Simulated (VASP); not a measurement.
Computed with PBE GGA, VASP's PBE PAW potentials (set 64) (plane waves; VASP 6.6.1).

Input for VASP

**POSCAR**
```
NaCl
1
    0.0000000000     2.7507570000     2.7507570000
    2.7507570000     0.0000000000     2.7507570000
    2.7507570000     2.7507570000     0.0000000000
Na Cl
1 1
Direct
  0.0000000000   0.0000000000   0.0000000000
  0.5000000000   0.5000000000   0.5000000000
```

KPOINTS:
```
Automatic
0
gamma
  8 8 8
0 0 0
```

**INCAR**
```
SYSTEM = NaCl
PREC = Accurate
ENCUT = 300
EDIFF = 1E-6
NELM = 100
ALGO = Normal
LREAL = .FALSE.
LASPH = .TRUE.
ISMEAR = -1
SIGMA = 0.02
GGA = PE
LWAVE = .FALSE.
LCHARG = .FALSE.
ISIF = 2
```

File KPOINTS_OPT:
```
k-points along high-symmetry lines
10
Line-mode
Reciprocal
  0.000000   0.000000   0.000000 ! GAMMA
  0.500000   0.000000   0.500000 ! X

  0.500000   0.000000   0.500000 ! X
  0.625000   0.250000   0.625000 ! U

  0.375000   0.375000   0.750000 ! K
  0.000000   0.000000   0.000000 ! GAMMA

  0.000000   0.000000   0.000000 ! GAMMA
  0.500000   0.500000   0.500000 ! L

  0.500000   0.500000   0.500000 ! L
  0.500000   0.250000   0.750000 ! W

  0.500000   0.250000   0.750000 ! W
  0.500000   0.000000   0.500000 ! X
```

POTCAR, in this order: Na_pv Cl (PBE.64 set). Program: vasp_std.

At this cut-off the stress carries a Pulay error, which pulls relaxed volumes low.

Question: Estimate the energy per atom (σ→0), pressure, band gap (over mesh and band path).

Answer: 
The energy per atom (σ→0) is -3.368 eV/atom and the band gap (over mesh and band path) is 5.41 eV. The pressure is 2.88 GPa.

File OSZICAR:
```
...
DAV:   9    -0.673682646353E+01    0.56048E-04   -0.16392E-04   785   0.128E-01    0.112E-01
DAV:  10    -0.673692983137E+01   -0.10337E-03   -0.21119E-04   668   0.150E-01    0.305E-02
DAV:  11    -0.673692620340E+01    0.36280E-05   -0.15110E-05   743   0.459E-02    0.194E-03
DAV:  12    -0.673692692498E+01   -0.72158E-06   -0.71501E-07   674   0.942E-03
   1 F= -.67369269E+01 E0= -.67369269E+01  d E =-.423919E-11
       N       E                     dE             ncg
       N       E                     dE             ncg
       N       E                     dE             ncg
```

The structure is rock-salt NaCl from a computed database, with its cell scaled and not relaxed at this level. The cell is compressed, as the positive pressure shows, so the gap isn't that of the equilibrium crystal.
